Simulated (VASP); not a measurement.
OSZICAR of a VASP run on Ag:

OSZICAR:
```
       N       E                     dE             d eps       ncg     rms          rms(c)
DAV:   1     0.618088481808E+03    0.61809E+03   -0.43637E+04 13676   0.135E+03
DAV:   2    -0.910133054295E+01   -0.62719E+03   -0.59762E+03 13758   0.340E+02
DAV:   3    -0.264717638452E+02   -0.17370E+02   -0.17132E+02 14670   0.610E+01
DAV:   4    -0.266001052481E+02   -0.12834E+00   -0.12816E+00 14403   0.498E+00
DAV:   5    -0.266011650187E+02   -0.10598E-02   -0.10596E-02 14430   0.486E-01    0.156E+01
DAV:   6    -0.244086133540E+02    0.21926E+01   -0.76670E+00 13904   0.160E+01    0.101E+01
DAV:   7    -0.243333451369E+02    0.75268E-01   -0.13831E-01 14247   0.193E+00    0.528E+00
DAV:   8    -0.243376413933E+02   -0.42963E-02   -0.21862E-01 14710   0.556E+00    0.712E-01
DAV:   9    -0.243104633706E+02    0.27178E-01   -0.18025E-01 15549   0.458E+00    0.160E-01
DAV:  10    -0.243106407863E+02   -0.17742E-03   -0.35328E-03 14122   0.454E-01    0.747E-02
DAV:  11    -0.243106967833E+02   -0.55997E-04   -0.26283E-04 14528   0.920E-02    0.355E-02
DAV:  12    -0.243107099014E+02   -0.13118E-04   -0.10993E-04  9263   0.124E-01    0.269E-02
DAV:  13    -0.243107143301E+02   -0.44287E-05   -0.16087E-05  8246   0.414E-02
   1 F= -.24310714E+02 E0= -.24310405E+02  d E =-.927547E-03
```

Question: Which electronic solver shows in the log?

Answer: It is blocked Davidson (ALGO = Normal, or the opening steps of other solvers). The INCAR had ALGO = Normal.

Question: Can the final energy be trusted as converged?

Answer: The run converged. It stopped with EDIFF = 1E-5, NELM = 100 (PBE GGA, plane waves, VASP's PBE PAW potentials (set 64)).

The cell is a supercell of nine (111) planes of fcc Ag, with a rigid, unrelaxed slip along <112> at one interface, so its energy isn't that of perfect fcc Ag.
